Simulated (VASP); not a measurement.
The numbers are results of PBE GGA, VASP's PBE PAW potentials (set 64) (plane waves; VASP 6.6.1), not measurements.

VASP ran on this input.

### POSCAR
```
Ca(ZnP)2
1
    4.0154300000     0.0000000000     0.0000000000
   -2.0077150000     3.4774640000     0.0000000000
    0.0000000000     0.0000000000     6.8128800000
Ca Zn P
1 2 2
Direct
  0.0000000000   0.0000000000   0.0000000000
  0.3333330000   0.6666670000   0.6332800000
  0.6666670000   0.3333330000   0.3667200000
  0.6666670000   0.3333330000   0.7362500000
  0.3333330000   0.6666670000   0.2637500000
```

**INCAR**
```
SYSTEM=Ca(ZnP)2
PREC=Accurate; ENCUT=400; LREAL=.FALSE.
LASPH=.TRUE.
EDIFF=1E-6; NELM=100; ALGO=Fast
LMAXMIX=4
ISMEAR=0; SIGMA=0.05
GGA=PE
ISIF=2
LWAVE=.FALSE.; LCHARG=.FALSE.
```

**KPOINTS**
```
Automatic mesh
0
Gamma
6 6 3
0 0 0
```

POTCAR, in this order: Ca_sv Zn P (PBE.64 set). Program: vasp_std.

Task: What does the run give for the energy per atom (σ→0), pressure, largest force?

Result: 
```
Quantity                       Result
---------------------  --------------
energy per atom (σ→0)  -3.686 eV/atom
pressure                     1.40 GPa
largest force              0.172 eV/Å
```

### OSZICAR
```
...
RMM:  16    -0.184310826300E+02   -0.25154E-04   -0.23794E-04  1403   0.522E-02    0.238E-02
RMM:  17    -0.184310923114E+02   -0.96814E-05   -0.10273E-04  1345   0.357E-02    0.165E-02
RMM:  18    -0.184310970451E+02   -0.47337E-05   -0.45983E-05  1242   0.241E-02    0.133E-02
RMM:  19    -0.184310991230E+02   -0.20780E-05   -0.20692E-05  1161   0.169E-02    0.122E-02
RMM:  20    -0.184311001496E+02   -0.10266E-05   -0.10358E-05  1052   0.134E-02    0.102E-02
RMM:  21    -0.184311013141E+02   -0.11644E-05   -0.83877E-06  1187   0.151E-02    0.516E-03
RMM:  22    -0.184311015473E+02   -0.23328E-06   -0.10384E-06   749   0.931E-03
   1 F= -.18431102E+02 E0= -.18431102E+02  d E =-.213852E-11
```

The structure comes from a computed database's CaZn2P2 entry (P-3m1); how it stands against other phases isn't given here. The cell was not relaxed at this level. The run is one of a series of settings (ALGO = Fast against the base run), some of them coarse on purpose.
